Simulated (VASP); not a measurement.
All values below come from LDA (Ceperley-Alder, Perdew-Zunger), VASP's LDA PAW potentials (set 64) (plane waves; VASP).

A VASP calculation is set up with these files.

INCAR:
```
! general
SYSTEM  = SiRu
PREC    = Accurate
ENCUT   = 300
LREAL   = .FALSE.   ! projection in real space or not
LASPH   = .TRUE.   ! aspherical one-centre terms

! electronic loop
EDIFF   = 1E-6   ! SCF stop (eV)
NELM    = 100   ! most electronic steps
ALGO    = Normal   ! blocked Davidson
LMAXMIX = 4   ! l cut-off of mixed one-centre charges

! smearing
ISMEAR  = -1
SIGMA   = 0.02

! ions
ISIF    = 2   ! forces and stress, cell fixed

! output
LWAVE   = .FALSE.
LCHARG  = .FALSE.
```

### KPOINTS
```
Automatic mesh
0
Gamma
6 6 6
0 0 0
```

File POSCAR:
```
SiRu
1
    4.7985340000     0.0000000000     0.0000000000
    0.0000000000     4.7985340000     0.0000000000
    0.0000000000     0.0000000000     4.7985340000
Si Ru
4 4
Direct
  0.1624200000   0.3375800000   0.6624200000
  0.3375800000   0.6624200000   0.1624200000
  0.6624200000   0.1624200000   0.3375800000
  0.8375800000   0.8375800000   0.8375800000
  0.8705900000   0.6294100000   0.3705900000
  0.6294100000   0.3705900000   0.8705900000
  0.3705900000   0.8705900000   0.6294100000
  0.1294100000   0.1294100000   0.1294100000
```

POTCAR, in this order: Si Ru_pv (LDA.64 set). Program: vasp_std.

Output of the run:

**OSZICAR**
```
       N       E                     dE             d eps       ncg     rms          rms(c)
DAV:   1     0.501315877865E+03    0.50132E+03   -0.30778E+04  2448   0.112E+03
DAV:   2    -0.465771305372E+02   -0.54789E+03   -0.53411E+03  2280   0.378E+02
DAV:   3    -0.741931271207E+02   -0.27616E+02   -0.27099E+02  2487   0.771E+01
DAV:   4    -0.747809771555E+02   -0.58785E+00   -0.58617E+00  2488   0.104E+01
DAV:   5    -0.747937905985E+02   -0.12813E-01   -0.12806E-01  2724   0.149E+00    0.287E+01
DAV:   6    -0.722892153668E+02    0.25046E+01   -0.22320E+01  2345   0.261E+01    0.666E+00
DAV:   7    -0.717523870971E+02    0.53683E+00   -0.36311E+00  2326   0.103E+01    0.670E+00
DAV:   8    -0.716161017379E+02    0.13629E+00   -0.49699E-01  2247   0.360E+00    0.743E-01
DAV:   9    -0.716141680951E+02    0.19336E-02   -0.20859E-02  2598   0.663E-01    0.453E-01
DAV:  10    -0.716132717130E+02    0.89638E-03   -0.27489E-03  2354   0.347E-01    0.133E-01
DAV:  11    -0.716132407690E+02    0.30944E-04   -0.29078E-04  2409   0.825E-02    0.533E-02
DAV:  12    -0.716132389350E+02    0.18340E-05   -0.19587E-05  2362   0.244E-02    0.115E-02
DAV:  13    -0.716132384236E+02    0.51136E-06   -0.32202E-06  1747   0.108E-02
   1 F= -.71613238E+02 E0= -.71613137E+02  d E =-.202705E-03
```

**OUTCAR**
```
------------------------ aborting loop because EDIFF is reached ----------------------------------------
  FORCE on cell =-STRESS in cart. coord.  units (eV):
  Direction    XX          YY          ZZ          XY          YZ          ZX
  --------------------------------------------------------------------------------------
  Total      -12.9463012    -12.9463012    -12.9463012      0.0000000      0.0000000      0.0000000
  in kB     -187.7286510   -187.7286510   -187.7286510      0.0000000      0.0000000      0.0000000
  external PRESSURE =    -187.7286510 kB  Pullay stress =       0.0000000 kB
  volume of cell :      110.49
      direct lattice vectors                 reciprocal lattice vectors
     4.798534000  0.000000000  0.000000000     0.208396981  0.000000000  0.000000000
     0.000000000  4.798534000  0.000000000     0.000000000  0.208396981  0.000000000
     0.000000000  0.000000000  4.798534000     0.000000000  0.000000000  0.208396981
 POSITION                                       TOTAL-FORCE (eV/Angst)
 -----------------------------------------------------------------------------------
      0.77938      1.61989      3.17864         0.133030     -0.133030      0.133030
      1.61989      3.17864      0.77938        -0.133030      0.133030      0.133030
      3.17864      0.77938      1.61989         0.133030      0.133030     -0.133030
      4.01916      4.01916      4.01916        -0.133030     -0.133030     -0.133030
      4.17756      3.02025      1.77829         0.232274     -0.232274      0.232274
      3.02025      1.77829      4.17756        -0.232274      0.232274      0.232274
      1.77829      4.17756      3.02025         0.232274      0.232274     -0.232274
      0.62098      0.62098      0.62098        -0.232274     -0.232274     -0.232274
 -----------------------------------------------------------------------------------
    total drift:                                0.000002      0.000002      0.000000
  FREE ENERGIE OF THE ION-ELECTRON SYSTEM (eV)
  ---------------------------------------------------
  free  energy   TOTEN  =       -71.6132384236 eV

  energy  without entropy=      -71.6130357189  energy(sigma->0) =      -71.61313707
```
(Selected blocks of OUTCAR.)

At this cut-off the stress carries a Pulay error, which pulls relaxed volumes low.

The structure comes from a computed database's SiRu entry; how it stands against other phases isn't given here. The cell was not relaxed at this level. The run is one of a series of settings (GGA removed, POTCAR Si Ru_pv (LDA.64 set) against the base run), some of them coarse on purpose.
